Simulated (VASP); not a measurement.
Given:

```xyz
2
Lattice="0.0000 2.7342 2.7342 2.7342 0.0000 2.7342 2.7342 2.7342 0.0000" Properties=species:S:1:pos:R:3 pbc="T T T"
Si     0.0000     0.0000     0.0000
Si     1.3671     1.3671     1.3671
```

These are PBE GGA, VASP's PBE PAW potentials (set 64) (plane waves; VASP) values and carry that method's errors. Numerical set-up: 480 eV cut-off, 8×8×8 Γ-centred mesh, Gaussian smearing of 0.050 eV, potentials Si.

Each row applies one change to this cell, which was relaxed at other settings and keeps the small stress of the first row; at a fixed cut-off the stress holds a Pulay part, so it need not integrate to ΔE exactly. Stress is in GPa, positive when the cell is compressed; gaps are those on the k-mesh, and 0.00 means metallic.

| change | ΔE (meV/atom) | σxx | σyy | σzz | largest shear component, with its sign (GPa) | largest force (eV/Å) | gap (eV) |
|---|---|---|---|---|---|---|---|
| none | 0.0 | 0.01 | 0.01 | 0.01 | 0.00 | 0.000 | 0.65 |
| biaxial strain of +4.0 % in the xy plane | 39.1 | -7.06 | -7.06 | -3.57 | 0.00 | 0.000 | 0.37 |
| isotropic strain of +1.5 % | ? | ? | ? | ? | ? | ? | ? |
| biaxial strain of +2.0 % in the xy plane | ? | ? | ? | ? | ? | ? | ? |
| uniaxial strain of +0.5 % along y | 0.2 | -0.27 | -0.75 | -0.27 | 0.00 | 0.000 | 0.63 |
| atom 1 (Si) moved by -0.025 Å along y | 2.0 | 0.05 | 0.01 | 0.05 | -0.88 | 0.326 | 0.53 |
| isotropic strain of +1.0 % | 4.9 | -2.48 | -2.48 | -2.48 | 0.00 | 0.000 | 0.70 |

Question: Some entries are withheld; supply them.

Answer: 
- biaxial strain of +2.0 % in the xy plane, ΔE (meV/atom): 10.2
- biaxial strain of +2.0 % in the xy plane, σxx: -3.85
- biaxial strain of +2.0 % in the xy plane, σyy: -3.85
- biaxial strain of +2.0 % in the xy plane, σzz: -2.01
- biaxial strain of +2.0 % in the xy plane, largest shear component, with its sign (GPa): 0.00
- biaxial strain of +2.0 % in the xy plane, largest force (eV/Å): 0.000
- biaxial strain of +2.0 % in the xy plane, gap (eV): 0.51
- isotropic strain of +1.5 %, ΔE (meV/atom): 10.8
- isotropic strain of +1.5 %, σxx: -3.59
- isotropic strain of +1.5 %, σyy: -3.59
- isotropic strain of +1.5 %, σzz: -3.59
- isotropic strain of +1.5 %, largest shear component, with its sign (GPa): 0.00
- isotropic strain of +1.5 %, largest force (eV/Å): 0.000
- isotropic strain of +1.5 %, gap (eV): 0.72

Failed runs are left out, and for metals the shear rows, which the mesh's noise covers.

The compound is Si in the diamond structure.
